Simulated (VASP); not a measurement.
```
CELL_PARAMETERS angstrom
      0.00000     1.73758     1.73758
      1.73758     0.00000     1.73758
      1.73758     1.73758     0.00000
ATOMIC_POSITIONS crystal
  Ni 0.00000 0.00000 0.00000
```

Method: PBE GGA, VASP's PBE PAW potentials (set 64) (plane waves; VASP). Run with 400 eV cut-off, 16×16×16 Γ-centred mesh, first-order Methfessel-Paxton smearing of 0.10 eV, potentials Ni.

Energy and stress use the plane-wave basis of the starting cell. The run has a spin-polarised start.

**Question.** The ions, cell shape and volume are relaxed. Give the cell that the relaxation ends in.

**Answer.** 
```
CELL_PARAMETERS angstrom
      0.00000     1.75630     1.75630
      1.75630     0.00000     1.75630
      1.75630     1.75630     0.00000
ATOMIC_POSITIONS crystal
  Ni 0.00000 0.00000 0.00000
```
Space group Fm-3m (225), at a tolerance of 0.03 Å. The cell ends with 0.59 μB, on the sites 0.60 μB.

**Question.** How do energy and volume change from the first to the last step?

**Answer.** The energy (σ→0) changes by -7.2 meV/atom and the volume by +3.3 %, in 3 ionic steps.

The structure comes from a computed database's Ni entry (Fm-3m); how it stands against other phases isn't given here. This run relaxes it. Symmetry was kept, so distortions that lower it aren't found.
